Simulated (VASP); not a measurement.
Calculation: PBE GGA, VASP's PBE PAW potentials (set 64) (plane waves; VASP).

A VASP calculation is set up with these files.

POSCAR:
```
HgTe
1
    0.0000000000     3.2937152354     3.2937152354
    3.2937152354     0.0000000000     3.2937152354
    3.2937152354     3.2937152354     0.0000000000
Hg Te
1 1
Direct
  0.0000000000   0.0000000000   0.0000000000
  0.2500000000   0.2500000000   0.2500000000
```

**KPOINTS**
```
Automatic mesh
0
Gamma
6 6 6
0 0 0
```

**INCAR**
```
ALGO = Normal
EDIFF = 1E-6
ENCUT = 520
GGA = PE
ISMEAR = 0
LASPH = .True.
LCHARG = .False.
LMAXMIX = 6
LREAL = .False.
LWAVE = .True.
NELM = 100
PREC = Accurate
SIGMA = 0.05
SYSTEM = HgTe
```

POTCAR, in this order: Hg Te (PBE.64 set). Program: vasp_std.

Output

File OSZICAR:
```
       N       E                     dE             d eps       ncg     rms          rms(c)
DAV:   1     0.106172648600E+03    0.10617E+03   -0.79935E+03   416   0.118E+03
DAV:   2     0.503451138938E+00   -0.10567E+03   -0.10056E+03   466   0.265E+02
DAV:   3    -0.379536373542E+01   -0.42988E+01   -0.42866E+01   501   0.551E+01
DAV:   4    -0.383887211640E+01   -0.43508E-01   -0.43491E-01   571   0.508E+00
DAV:   5    -0.383904567850E+01   -0.17356E-03   -0.17356E-03   506   0.293E-01    0.701E+00
DAV:   6    -0.363954562070E+01    0.19950E+00   -0.49086E-01   471   0.100E+01    0.562E+00
DAV:   7    -0.363352656582E+01    0.60191E-02   -0.10458E-01   466   0.251E+00    0.215E+00
DAV:   8    -0.363295036210E+01    0.57620E-03   -0.10403E-02   426   0.136E+00    0.565E-01
DAV:   9    -0.363299761450E+01   -0.47252E-04   -0.83494E-04   491   0.358E-01    0.125E-01
DAV:  10    -0.363303039798E+01   -0.32783E-04   -0.96539E-05   467   0.984E-02    0.524E-02
DAV:  11    -0.363304643525E+01   -0.16037E-04   -0.38195E-05   461   0.524E-02    0.316E-02
DAV:  12    -0.363304483959E+01    0.15957E-05   -0.47130E-06   481   0.196E-02    0.175E-02
DAV:  13    -0.363304479353E+01    0.46068E-07   -0.38911E-07   263   0.423E-03
   1 F= -.36330448E+01 E0= -.36328662E+01  d E =-.357089E-03
```

### OUTCAR
```
------------------------ aborting loop because EDIFF is reached ----------------------------------------
  FORCE on cell =-STRESS in cart. coord.  units (eV):
  Direction    XX          YY          ZZ          XY          YZ          ZX
  --------------------------------------------------------------------------------------
  Total        0.5184995      0.5184995      0.5184995      0.0000000      0.0000000      0.0000000
  in kB       11.6244061     11.6244061     11.6244061      0.0000000      0.0000000      0.0000000
  external PRESSURE =      11.6244061 kB  Pullay stress =       0.0000000 kB
  volume of cell :       71.46
      direct lattice vectors                 reciprocal lattice vectors
     0.000000000  3.293715235  3.293715235    -0.151804259  0.151804259  0.151804259
     3.293715235  0.000000000  3.293715235     0.151804259 -0.151804259  0.151804259
     3.293715235  3.293715235  0.000000000     0.151804259  0.151804259 -0.151804259
 POSITION                                       TOTAL-FORCE (eV/Angst)
 -----------------------------------------------------------------------------------
      0.00000      0.00000      0.00000        -0.000000     -0.000000     -0.000000
      1.64686      1.64686      1.64686         0.000000      0.000000      0.000000
 -----------------------------------------------------------------------------------
    total drift:                               -0.000000     -0.000000     -0.000000
  FREE ENERGIE OF THE ION-ELECTRON SYSTEM (eV)
  ---------------------------------------------------
  free  energy   TOTEN  =        -3.6330447935 eV

  energy  without entropy=       -3.6326877048  energy(sigma->0) =       -3.63286625
```
(Selected blocks of OUTCAR.)

The compound is HgTe in the zinc blende structure. The cell is not at its PBE equilibrium volume: the positive pressure shows that it would still expand.
